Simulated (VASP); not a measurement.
Method: PBEsol GGA, VASP's PBE PAW potentials (set 64) (plane waves; VASP).

A VASP calculation is set up with these files.

### POSCAR
```
SrCl2
1
    0.0000000000     3.1515037478     3.1515037478
    3.1515037478     0.0000000000     3.1515037478
    3.1515037478     3.1515037478     0.0000000000
Sr Cl
1 2
Direct
  0.0000000000   0.0000000000   0.0000000000
  0.2500000000   0.2500000000   0.2500000000
  0.7500000000   0.7500000000   0.7500000000
```

### INCAR
```
IBRION = 2   # conjugate gradients
GGA = PS
EDIFF = 1E-6   # SCF stop (eV)
ISMEAR = 0   # Gaussian
SYSTEM = SrCl2
SIGMA = 0.05   # width (eV)
PSTRESS = 300
NELM = 100   # most electronic steps
NSW = 40
LCHARG = F
EDIFFG = -0.02   # ionic stop
LASPH = T   # aspherical one-centre terms
ALGO = Normal   # blocked Davidson
LMAXMIX = 4   # l cut-off of mixed one-centre charges
ISIF = 3   # ions, shape and volume
PREC = Accurate
LWAVE = F
LREAL = F
ENCUT = 500   # plane-wave cut-off (eV)
```

File KPOINTS:
```
K-points
0
gamma
6 6 6
```

POTCAR, in this order: Sr_sv Cl (PBE.64 set). Program: vasp_std.

Energy and stress use the plane-wave basis of the starting cell.

Estimate the energy per atom (σ→0), volume per atom, band gap (on the k-mesh).

```
Item                              Result
------------------------  --------------
energy per atom (σ→0)     -3888 meV/atom
band gap (on the k-mesh)         4.78 eV
volume per atom            19.35 Å³/atom
```

File OSZICAR:
```
...
       N       E                     dE             d eps       ncg     rms          rms(c)
DAV:   1    -0.116642619390E+02    0.23982E-01   -0.16015E-02   624   0.970E-01    0.270E-01
DAV:   2    -0.116637351195E+02    0.52682E-03   -0.11508E-03   632   0.243E-01    0.124E-01
DAV:   3    -0.116636037190E+02    0.13140E-03   -0.42598E-04   776   0.136E-01    0.750E-02
DAV:   4    -0.116636137782E+02   -0.10059E-04   -0.39997E-05   864   0.364E-02    0.403E-02
DAV:   5    -0.116636216883E+02   -0.79101E-05   -0.13038E-05   872   0.185E-02    0.707E-03
DAV:   6    -0.116636209706E+02    0.71773E-06   -0.62821E-07   320   0.731E-03
   4 F= -.79382386E+00 E0= -.79382386E+00  d E =-.151427E+00
```

The compound is SrCl2 in the fluorite structure. This run relaxes it under an external pressure of 30 GPa. Symmetry was kept, so distortions that lower it aren't found.
